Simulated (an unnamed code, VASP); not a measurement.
**Ca3SnS: VASP beside the unnamed code**

One calculation is typed for both programs; each brings its own data sets. How far apart do they land? The cell is generated by rule, not measured, and may not be a known phase. The cell is taken from a series of runs on this material, whose earlier steps may have relaxed, scaled, displaced or heated it; both programs get it as it stands.

Program: the unnamed code. Level of theory: plane waves, with VASP 6.6.1 beside it; r2SCAN. Results are calculated unless marked as measured.

The structure was built from a prototype and need not be the compound's stable phase.

### Step 1. Set-up

Symmetry: Pm-3m, No. 221, cubic system. The conventional cell has a = 5.291 Å, b = 5.291 Å, c = 5.291 Å, α = 90.00°, β = 90.00°, γ = 90.00°. Nearest to Sn lie 12 Ca at 3.74 Å. Nearest to S lie 6 Ca at 2.65 Å. Nearest to Ca lie 2 S at 2.65 Å. Farther neighbours and most contacts between anions are not listed.

Structure file:

```cif
data_structure
_symmetry_space_group_name_H-M 'P 1'
_symmetry_Int_Tables_number 1
_cell_length_a 5.2912
_cell_length_b 5.2912
_cell_length_c 5.2912
_cell_angle_alpha 90.000
_cell_angle_beta 90.000
_cell_angle_gamma 90.000
_cell_volume 148.13
loop_
_atom_site_label
_atom_site_type_symbol
_atom_site_fract_x
_atom_site_fract_y
_atom_site_fract_z
_atom_site_occupancy
Sn1 Sn 0.00000 0.00000 0.00000 1
S2 S 0.50000 0.50000 0.50000 1
Ca3 Ca 0.50000 0.50000 0.00000 1
Ca4 Ca 0.50000 0.00000 0.50000 1
Ca5 Ca 0.00000 0.50000 0.50000 1
```

### Step 2. VASP: relaxation of cell and atoms, r2SCAN

The relaxed volume is the usual yardstick between codes: in a stiff, nearly cubic crystal its relative difference is about their pressure difference at one cell divided by the bulk modulus.

Lines of VASP's logs that name or quote its potential files are left out.

Input file INCAR:

```
SYSTEM = Ca3SnS
PREC = Accurate
ENCUT = 550
EDIFF = 1E-07
NELM = 120
ISMEAR = 0
SIGMA = 0.01
LREAL = .FALSE.
ALGO = Normal
METAGGA = R2SCAN
LASPH = .TRUE.
NBANDS = 31
LORBIT = 11
LWAVE = .FALSE.
LCHARG = .FALSE.
ISIF = 3
IBRION = 2
NSW = 80
EDIFFG = -0.005
GGA_COMPAT = .FALSE.
NELMIN = 4
EFERMI = MIDGAP
LMIXTAU = .TRUE.
KPAR = 2
```

Input file POSCAR:

```
Ca3SnS
1.0
    5.2911700000      0.0000000000      0.0000000000
    0.0000000000      5.2911700000      0.0000000000
    0.0000000000      0.0000000000      5.2911700000
Sn S Ca
1 1 3
Direct
    0.0000000000      0.0000000000      0.0000000000
    0.5000000000      0.5000000000      0.5000000000
    0.5000000000      0.5000000000      0.0000000000
    0.5000000000      0.0000000000      0.5000000000
    0.0000000000      0.5000000000      0.5000000000
```

Input file KPOINTS:

```
Automatic mesh
0
Gamma
12 12 12
0 0 0
```

The projector-augmented-wave data sets are Sn_d, S and Ca_sv (PBE family, release 64).

The run is started by

```sh
$ mpirun -np 2 vasp_std
```

Numbers of over 12 decimals in the logs are rounded to 6 here.

The program printed:

```text
[banner, memory and clock lines left out]
running    2 mpi-ranks, on    1 nodes
 distrk:  each k-point on    1 cores,    2 groups
 distr:  one band on    1 cores,    1 groups

 POSCAR found type information on POSCAR SnS Ca
 POSCAR found :  3 types and       5 ions
|                                                                             |
|               ----> ADVICE to this user running VASP <----                  |
|                                                                             |
|     You enforced a specific xc type in the INCAR file but a different       |
|     [... a line on the potential file left out ...]
|     I HOPE YOU KNOW WHAT YOU ARE DOING!                                     |
|                                                                             |

 LDA part: xc-table for (None), standard interpolation
 POSCAR, INCAR and KPOINTS ok, starting setup
 FFT: planning ... GRIDC
 FFT: planning ... GRID_SOFT
 FFT: planning ... GRID
 WAVECAR not read
 entering main loop
       N       E                     dE             d eps       ncg     rms          rms(c)
DAV:   1     0.524805623502E+03    0.52481E+03   -0.25561E+04  5208   0.183E+03
DAV:   2    -0.738048097191E+01   -0.53219E+03   -0.52059E+03  5229   0.532E+02
DAV:   3    -0.648364314176E+02   -0.57456E+02   -0.56699E+02  7970   0.154E+02
DAV:   4    -0.693743561643E+02   -0.45379E+01   -0.44979E+01  8168   0.368E+01
DAV:   5    -0.696802757096E+02   -0.30592E+00   -0.30552E+00  8930   0.814E+00    0.765E+00
DAV:   6    -0.625925430066E+02    0.70877E+01   -0.67891E+00  7994   0.210E+01    0.644E+00
DAV:   7    -0.585426092093E+02    0.40499E+01   -0.12657E+00  6142   0.101E+01    0.218E+00
DAV:   8    -0.621681239801E+02   -0.36255E+01   -0.29383E+00  5460   0.866E+00    0.183E+00
DAV:   9    -0.611241451271E+02    0.10440E+01   -0.63215E-01  5799   0.565E+00    0.143E+00
DAV:  10    -0.589170807811E+02    0.22071E+01   -0.54535E-01  5264   0.488E+00    0.782E-01
DAV:  11    -0.593463586715E+02   -0.42928E+00   -0.49424E-02  6160   0.198E+00    0.729E-01
DAV:  12    -0.585758722863E+02    0.77049E+00   -0.15153E-01  5453   0.362E+00    0.757E-01
DAV:  13    -0.586921951869E+02   -0.11632E+00   -0.78257E-03  6286   0.810E-01    0.841E-01
DAV:  14    -0.601035622860E+02   -0.14114E+01   -0.71046E-01  5208   0.629E+00    0.876E-01
[...]
DAV:  30    -0.602274986261E+02   -0.19807E-04   -0.25094E-05  5642   0.326E-02    0.912E-03
DAV:  31    -0.602275008995E+02   -0.22734E-05   -0.55461E-06  6237   0.169E-02    0.816E-03
DAV:  32    -0.602275103101E+02   -0.94106E-05   -0.10851E-05  5733   0.214E-02    0.438E-03
DAV:  33    -0.602275102863E+02    0.23786E-07   -0.14375E-06  5028   0.734E-03    0.363E-03
DAV:  34    -0.602275094617E+02    0.82466E-06   -0.47685E-07  4851   0.424E-03    0.159E-03
DAV:  35    -0.602275091926E+02    0.26906E-06   -0.19076E-07  4424   0.338E-03    0.127E-03
DAV:  36    -0.602275092997E+02   -0.10712E-06   -0.24432E-08  3241   0.140E-03    0.123E-03
DAV:  37    -0.602275092969E+02    0.28058E-08   -0.32644E-08  3164   0.116E-03
   1 F= -.60227509E+02 E0= -.60227509E+02  d E =-.602275E+02
 curvature:   0.00 expect dE= 0.000E+00 dE for cont linesearch  0.000E+00
 trial: gam= 0.00000 g(F)=  0.000E+00 g(S)=  0.117E-02 ort = 0.000E+00 (trialstep = 0.100E+01)
 search vector abs. value=  0.117E-02
 bond charge predicted
       N       E                     dE             d eps       ncg     rms          rms(c)
DAV:   1    -0.602396400656E+02   -0.12131E-01   -0.34006E-01  5796   0.557E+00    0.595E-01
DAV:   2    -0.602304413393E+02    0.91987E-02   -0.26628E-02  7707   0.135E+00    0.336E-01
DAV:   3    -0.602267942046E+02    0.36471E-02   -0.16076E-02  7357   0.106E+00    0.971E-02
DAV:   4    -0.602279153307E+02   -0.11211E-02   -0.47335E-03  5404   0.458E-01    0.532E-02
DAV:   5    -0.602280085316E+02   -0.93201E-04   -0.55524E-04  7195   0.103E-01    0.485E-02
DAV:   6    -0.602279281350E+02    0.80397E-04   -0.39582E-04  5439   0.123E-01    0.233E-02
DAV:   7    -0.602280086969E+02   -0.80562E-04   -0.29447E-04  5362   0.120E-01    0.101E-02
DAV:   8    -0.602279931236E+02    0.15573E-04   -0.46159E-05  8593   0.375E-02    0.711E-03
DAV:   9    -0.602279967898E+02   -0.36662E-05   -0.68310E-06  5740   0.176E-02    0.437E-03
DAV:  10    -0.602279943223E+02    0.24674E-05   -0.45510E-06  6357   0.925E-03    0.193E-03
DAV:  11    -0.602279936442E+02    0.67817E-06   -0.93732E-07  6220   0.638E-03    0.104E-03
DAV:  12    -0.602279938211E+02   -0.17698E-06   -0.11831E-07  4352   0.257E-03    0.636E-04
DAV:  13    -0.602279936476E+02    0.17354E-06   -0.22942E-07  4186   0.285E-03    0.219E-04
DAV:  14    -0.602279936341E+02    0.13464E-07   -0.13171E-08  2968   0.104E-03
   2 F= -.60227994E+02 E0= -.60227994E+02  d E =-.484337E-03
 trial-energy change:   -0.000484  1 .order   -0.000492   -0.001166    0.000182
 step:   0.8610(harm=  0.8650)  dis= 0.00000  next Energy=   -60.228006 (dE=-0.497E-03)
 bond charge predicted
       N       E                     dE             d eps       ncg     rms          rms(c)
DAV:   1    -0.602282302946E+02   -0.23665E-03   -0.65436E-03  5803   0.769E-01    0.830E-02
DAV:   2    -0.602280457009E+02    0.18459E-03   -0.51634E-04  7669   0.189E-01    0.466E-02
DAV:   3    -0.602279712198E+02    0.74481E-04   -0.30081E-04  7350   0.145E-01    0.134E-02
DAV:   4    -0.602279962338E+02   -0.25014E-04   -0.87319E-05  5432   0.617E-02    0.733E-03
DAV:   5    -0.602279997640E+02   -0.35302E-05   -0.10690E-05  7157   0.144E-02    0.673E-03
DAV:   6    -0.602280015171E+02   -0.17532E-05   -0.83130E-06  5433   0.177E-02    0.310E-03
DAV:   7    -0.602280060368E+02   -0.45197E-05   -0.60709E-06  5299   0.172E-02    0.134E-03
DAV:   8    -0.602280064366E+02   -0.39985E-06   -0.88547E-07  6797   0.525E-03    0.943E-04
DAV:   9    -0.602280066484E+02   -0.21177E-06   -0.17044E-07  4228   0.293E-03    0.575E-04
DAV:  10    -0.602280066592E+02   -0.10754E-07   -0.51867E-08  2842   0.144E-03
   3 F= -.60228007E+02 E0= -.60228007E+02  d E =-.497362E-03
 curvature:  -0.43 expect dE=-0.145E-07 dE for cont linesearch -0.145E-07
 trial: gam=-0.00534 g(F)=  0.154E-65 g(S)=  0.336E-07 ort = 0.626E-05 (trialstep = 0.972E+00)
 search vector abs. value=  0.101E-09
 reached required accuracy - stopping structural energy minimisation
```

Hardware: 2 MPI ranks of Intel Xeon Platinum 8488C (Sapphire Rapids), shared host.

OUTCAR, selected parts (step 2):

```text
ion  position               nearest neighbor table
   1  0.000  0.000  0.000-
   2  0.500  0.500  0.500-   3 2.65   4 2.65   5 2.65   3 2.65   4 2.65   5 2.65
   3  0.500  0.500  0.000-   2 2.65   2 2.65
   4  0.500  0.000  0.500-   2 2.65   2 2.65
   5  0.000  0.500  0.500-   2 2.65   2 2.65

  LATTYP: Found a simple cubic cell.
 ALAT       =     5.2911700000

 Subroutine GETGRP returns: Found 48 space group operations
 (whereof 48 operations were pure point group operations)

The static configuration has the point symmetry O_h .

 Found     84 irreducible k-points:

   k-points           NKPTS =     84   k-points in BZ     NKDIM =     84   number of bands    NBANDS=     31

   dimension x,y,z NGX =    40 NGY =   40 NGZ =   40
   dimension x,y,z NGXF=    80 NGYF=   80 NGZF=   80

   ENCUT  =  550.0 eV  40.42 Ry    6.36 a.u.  10.12 10.12 10.12*2*pi/ulx,y,z

   NELECT =      50.0000    total number of electrons

 k-points in reciprocal lattice and weights: Automatic mesh
   0.00000000  0.00000000  0.00000000       0.001
   0.08333333  0.00000000  0.00000000       0.003
   0.16666667  0.00000000  0.00000000       0.003
   0.25000000  0.00000000  0.00000000       0.003
   0.33333333  0.00000000  0.00000000       0.003
   0.41666667  0.00000000  0.00000000       0.003
   0.50000000  0.00000000  0.00000000       0.002
   0.08333333  0.08333333  0.00000000       0.007
   0.16666667  0.08333333  0.00000000       0.014
[...]
0.50000000  0.50000000  0.41666667       0.003
   0.50000000  0.50000000  0.50000000       0.001

 average (electrostatic) potential at core
       1-107.3177       2 -91.3546       3 -50.4018       4 -50.4018       5 -50.4018

 E-fermi :   4.4602

 k-point     1 :       0.0000    0.0000    0.0000
  band No.  band energies     occupation
    ...
     21      -0.3257      2.00000
     22      -0.3257      2.00000
     23       4.3238      2.00000
     24       4.3238      2.00000
     25       4.3238      2.00000
     26       4.5965      0.00000
     27       4.5965      0.00000
     28       4.7040      0.00000
     29       4.7040      0.00000
     30       4.7040      0.00000
    ...

 k-point     2 :       0.0833    0.0000    0.0000
  band No.  band energies     occupation
    ...
     21      -0.3320      2.00000
     22      -0.3320      2.00000
     23       3.8057      2.00000
     24       4.1433      2.00000
     25       4.1433      2.00000
     26       4.6386      0.00000
     27       4.7199      0.00000
     28       4.8911      0.00000
     29       4.9382      0.00000
     30       4.9382      0.00000
    ...

 k-point     3 :       0.1667    0.0000    0.0000
  band No.  band energies     occupation
    ...
     21      -0.3492      2.00000
     22      -0.3492      2.00000
     23       3.1382      2.00000
     24       3.9016      2.00000
     25       3.9016      2.00000
     26       4.7613      0.00000
     27       4.7652      0.00000
     28       5.1493      0.00000
     29       5.3363      0.00000
     30       5.3363      0.00000
    ...

  Total        0.0010775      0.0010775      0.0010775      0.0000000      0.0000000     -0.0000000
  in kB        0.0115956      0.0115956      0.0115956      0.0000000      0.0000000     -0.0000000
  external PRESSURE =       0.0115956 kB  Pullay stress =       0.0000000 kB

  energy-cutoff  :      550.00
  volume of cell :      148.88
      direct lattice vectors                 reciprocal lattice vectors
     5.299990673  0.000000000  0.000000000     0.188679577  0.000000000  0.000000000
    -0.000000000  5.299990673  0.000000000    -0.000000000  0.188679577 -0.000000000
    -0.000000000  0.000000000  5.299990673    -0.000000000 -0.000000000  0.188679577

 POSITION                                       TOTAL-FORCE (eV/Angst)
 -----------------------------------------------------------------------------------
      0.00000      0.00000      0.00000         0.000000      0.000000      0.000000
      2.65000      2.65000      2.65000        -0.000000      0.000000      0.000000
      2.65000      2.65000      0.00000        -0.000000      0.000000      0.000000
      2.65000      0.00000      2.65000         0.000000      0.000000      0.000000
     -0.00000      2.65000      2.65000        -0.000000     -0.000000      0.000000
 -----------------------------------------------------------------------------------
    total drift:                               -0.000000     -0.000000     -0.000000

  FREE ENERGIE OF THE ION-ELECTRON SYSTEM (eV)
  ---------------------------------------------------
  free  energy   TOTEN  =       -60.2280066592 eV

  energy  without entropy=      -60.2280066592  energy(sigma->0) =      -60.22800666

 reached required accuracy - stopping structural energy minimisation

 total charge
# of ion       s       p       d       tot
------------------------------------------
    1        1.095   1.223   9.904  12.222
    2        1.314   2.587   0.000   3.901
    3        2.035   5.854   0.238   8.127
    4        2.035   5.854   0.238   8.127
    5        2.035   5.854   0.238   8.127
--------------------------------------------------
tot          8.512  21.372  10.618  40.503

[... 3 further parts left out ...]
```

CONTCAR:

```
Ca3SnS
   1.00000000000000
     5.2999906731082111    0.0000000000000000    0.0000000000000000
    -0.0000000000000000    5.2999906731082111    0.0000000000000000
    -0.0000000000000000    0.0000000000000000    5.2999906731082111
  Sn              S               Ca
     1     1     3
Direct
     0.0000000000000000    0.0000000000000000    0.0000000000000000
     0.5000000000000000    0.5000000000000000    0.5000000000000000
     0.5000000000000000    0.5000000000000000    0.0000000000000000
     0.5000000000000000    0.0000000000000000    0.5000000000000000
     0.0000000000000000    0.5000000000000000    0.5000000000000000
```

(Part 1 of 2 ends here.)

[Lines on the potential files, build, host, timing and source positions are cut from VASP's logs without a mark.]

[Logs are printed without paths, hosts, clocks, repeated set-up lines and the standing remarks that a program may print on its own settings, such as how far it seeks lower states.]

[Hosts, paths, dates, database ids (printed as entryN), source tags and the programs' standing remarks are cut or masked in the printed files.]

[VASP runs that did not converge can be left out without a line of their own.]
